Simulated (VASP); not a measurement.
Here is the system:

```
CELL_PARAMETERS angstrom
      0.00000     3.08772     3.08772
      3.08772     0.00000     3.08772
      3.08772     3.08772     0.00000
ATOMIC_POSITIONS crystal
  Zn 0.00000 0.00000 0.00000
  Te 0.25000 0.25000 0.25000
```

Level of theory: PBE GGA, VASP's PBE PAW potentials (set 64) (plane waves; VASP). Numerical set-up: 480 eV cut-off, 8×8×8 Γ-centred mesh, Gaussian smearing of 0.050 eV, potentials Zn Te.

Stress in GPa, positive for a compressed cell; the cube axes lie along x, y and z, and the ions stay on their sites.

| strain | σxx | σyy | σzz |
|---|---|---|---|
| none | 0.14 | 0.14 | 0.14 |
| εxx = -1.0 %, εyy = -1.0 %, εzz = -1.0 % | 1.56 | 1.56 | 1.56 |
| εyy = +1.0 %, εzz = +1.0 % | -0.51 | -0.79 | -0.79 |

Fit C11 and C12 to these rows, and predict the stress for εzz = -4.0 %.

Least squares on Δσ_i = −C11 ε_i − C12 (ε_j + ε_k) over all components shown gives C11 = 64 GPa and C12 = 36 GPa, and so σxx, σyy, σzz = 1.59, 1.59, 2.71 GPa. The run gave 1.73, 1.73, 2.83 GPa; the difference holds the non-linear terms and numerical noise.

Left out are shears, moved atoms, failed runs and, from the fit, strains over 2.5 %.

The compound is ZnTe in the zinc blende structure.
